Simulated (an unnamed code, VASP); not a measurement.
# Cross-check of H24C176N (C(110) slab, H on the bottom face, stepped) between VASP and the unnamed code, part 2 of 2

Aim: how closely do two programs agree when they are given the same cell, functional and k mesh? Of the first pair: The structure shown is the start of the unnamed-code relaxation below; VASP solves that cell, so the two are compared at the walk's first step.

VASP 6.6.1 and the unnamed code.

So far. Step 4 (Differences): The forces differ by 11 meV/Å r.m.s., which is 2.1 % of the r.m.s. force of 0.519 eV/Å (both taken over all components). Where the cell holds vacuum, a pressure given here is an average over it and none of the material. Step 5 (unnamed code: relaxation, PBE with D3(BJ)): This is the run of step 2 again, met here at its other cell.

## (6) VASP: single point, PBE with D3(BJ), relaxed atoms in a fixed cell, pair 2

Level of this step: PBE with D3(BJ); plane waves and PAW (C, N, H) (VASP).

The same cell, functional, mesh and smearing now go to VASP, with its own data sets.

INCAR

```
SYSTEM = H24C176N
PREC = Accurate
ENCUT = 520
EDIFF = 1E-06
NELM = 120
ISMEAR = -1
SIGMA = 0.05
LREAL = Auto
ALGO = Normal
GGA = PE
IVDW = 12
NBANDS = 507
LORBIT = 11
LWAVE = .FALSE.
LCHARG = .FALSE.
ISIF = 2
LASPH = .TRUE.
GGA_COMPAT = .FALSE.
```

POSCAR

```
H24C176N
1.0
   10.0890000000      0.0000000000      0.0000000000
    0.0000000000     10.7010000000      0.0000000000
    0.0000000000      0.0000000000     19.7178600000
C N H
176 1 24
Direct
    0.8719600000      0.1709100000      0.2994300000
    0.0006600000      0.0815200000      0.2984500000
[... 9 atom lines left out ...]
    0.8782300000      0.2494800000      0.6217200000
    0.8765100000      0.1499900000      0.6785300000
[... 25 atom lines left out ...]
    0.8752500000      0.4990700000      0.5549100000
[... 1 atom line left out ...]
    0.0032400000      0.3346400000      0.6156300000
    0.8790300000      0.5812200000      0.6221500000
    0.8770200000      0.4815500000      0.6801500000
    0.0158900000      0.4092700000      0.6815600000
[... 11 atom lines left out ...]
    0.3744700000      0.2568800000      0.6146900000
    0.3744300000      0.1778400000      0.6804100000
[... 1 atom line left out ...]
    0.3671700000      0.2789100000      0.7327400000
[... 10 atom lines left out ...]
    0.2510000000      0.3413300000      0.6141200000
[... 2 atom lines left out ...]
    0.2532300000      0.4381700000      0.6807800000
    0.2420700000      0.3381100000      0.7317500000
[... 13 atom lines left out ...]
    0.8774600000      0.8151000000      0.6788500000
[... 9 atom lines left out ...]
    0.6249100000      0.1658600000      0.5550200000
[... 2 atom lines left out ...]
    0.6213700000      0.2490300000      0.6223300000
    0.6205800000      0.1494100000      0.6790900000
    0.7486200000      0.0896300000      0.6774500000
[... 6 atom lines left out ...]
    0.5004500000      0.3344000000      0.4891500000
[... 1 atom line left out ...]
    0.3748600000      0.5023400000      0.5513700000
    0.5004300000      0.4182200000      0.5524900000
    0.4988200000      0.3359300000      0.6172300000
    0.3739200000      0.5885300000      0.6132500000
    0.3828000000      0.5121500000      0.6806000000
    0.4977400000      0.4219300000      0.6776100000
    0.3855800000      0.6271600000      0.7264700000
[... 10 atom lines left out ...]
    0.2501500000      0.6745500000      0.6134900000
[... 3 atom lines left out ...]
    0.2520800000      0.6737100000      0.7300000000
[... 7 atom lines left out ...]
    0.7500300000      0.3331700000      0.4907200000
    0.6256600000      0.5837800000      0.4898100000
    0.6253300000      0.4995300000      0.5539300000
    0.7502100000      0.4156500000      0.5552900000
    0.7497000000      0.3261500000      0.6231800000
    0.6234200000      0.5805500000      0.6191200000
    0.7507700000      0.4250500000      0.6773000000
[... 6 atom lines left out ...]
    0.5006600000      0.6676400000      0.4891200000
[... 2 atom lines left out ...]
    0.5005000000      0.7513400000      0.5529300000
    0.4978000000      0.6670500000      0.6161300000
[... 2 atom lines left out ...]
    0.4854600000      0.7444200000      0.6818900000
[... 7 atom lines left out ...]
    0.7501000000      0.6666900000      0.4903200000
[... 2 atom lines left out ...]
    0.7500000000      0.7485300000      0.5553100000
    0.7506600000      0.6569800000      0.6228200000
[... 1 atom line left out ...]
    0.6216100000      0.8148700000      0.6793200000
    0.7493500000      0.7549400000      0.6775000000
    0.6252300000      0.4920500000      0.6791200000
[... 23 atom lines left out ...]
    0.7495700000      0.6925000000      0.2547800000
```

KPOINTS

```
Automatic mesh
0
Gamma
1 1 1
0 0 0
```

Potentials, in the order of the species: C, N and H (PBE family, release 64).

Launch:

```console
> export OMP_NUM_THREADS=3
> mpirun -np 1 vasp_gam
```

What it wrote:

```text
[... set-up lines as in an earlier step ...]
 entering main loop
       N       E                     dE             d eps       ncg     rms          rms(c)
DAV:   1     0.675639415293E+04    0.67564E+04   -0.40283E+05  1038   0.139E+03
DAV:   2    -0.948673774783E+03   -0.77051E+04   -0.73125E+04  1385   0.344E+02
DAV:   3    -0.169796437545E+04   -0.74929E+03   -0.73834E+03  1292   0.108E+02
DAV:   4    -0.172398236601E+04   -0.26018E+02   -0.25901E+02  1372   0.216E+01
[...]
DAV:  29    -0.165243897689E+04   -0.22175E-05   -0.18350E-07   860   0.777E-04    0.450E-04
DAV:  30    -0.165243898008E+04   -0.31908E-05   -0.29476E-07   844   0.648E-04    0.421E-04
DAV:  31    -0.165243898100E+04   -0.91753E-06   -0.50284E-08   844   0.387E-04
   1 F= -.16823139E+04 E0= -.16822710E+04  d E =-.858482E-01
```

From OUTCAR (step 6):

```text
  FREE ENERGIE OF THE ION-ELECTRON SYSTEM (eV)
  ---------------------------------------------------
  free  energy   TOTEN  =     -1682.3138742440 eV

  energy  without entropy=    -1682.2280260653  energy(sigma->0) =    -1682.27095015
```

## (7) Comparison

Forces on 10 of the 201 atoms, those with the largest forces and the largest differences (eV/Å; atoms numbered as in POSCAR):

```csv
atom,"unnamed code x, y, z","VASP x, y, z"
C1,"1.179, -3.839, 0.743","1.189, -3.849, 0.727"
C2,"-0.515, 3.252, 0.969","-0.525, 3.256, 0.965"
C59,"0.004, -0.002, 0.002","0.053, 0.002, 0.024"
C60,"-2.252, 1.325, 0.503","-2.273, 1.332, 0.500"
C76,"1.287, -1.063, -1.930","1.297, -1.066, -1.927"
C91,"-0.515, 3.389, 1.326","-0.510, 3.381, 1.319"
C118,"-0.007, 0.003, -0.001","0.042, 0.003, 0.013"
C134,"0.013, -0.010, 0.006","-0.039, -0.013, 0.032"
C149,"-0.844, 2.337, 0.664","-0.860, 2.333, 0.655"
C164,"-0.751, 2.435, 1.546","-0.762, 2.435, 1.524"
```

The forces differ by 11 meV/Å r.m.s., which is 2.2 % of the r.m.s. force of 0.499 eV/Å (both taken over all components). Where the cell holds vacuum, a pressure given here is an average over it and none of the material.

## (8) What came out

```json
{
 "r.m.s. force difference (single point, PBE with D3(BJ), start cell, pair 1)": "2.1 % of the r.m.s. force",
 "r.m.s. force difference (single point, PBE with D3(BJ), relaxed atoms in a fixed cell, pair 2)": "2.2 % of the r.m.s. force"
}
```

What this shows: The r.m.s. force difference is 2.2 % of the r.m.s. force (single point, PBE with D3(BJ), relaxed atoms in a fixed cell, pair 2), within the 3 % picked in this series as the mark of a large difference. How closely two codes agree says nothing of how well the functional describes the real material.

[Lines on the potential files, build, host, timing and source positions are cut from VASP's logs without a mark.]

[Logs are printed without paths, hosts, clocks, repeated set-up lines and the standing remarks that a program may print on its own settings, such as how far it seeks lower states.]

[Hosts, paths, dates, database ids (printed as entryN), source tags and the programs' standing remarks are cut or masked in the printed files.]

[VASP runs that did not converge can be left out without a line of their own.]
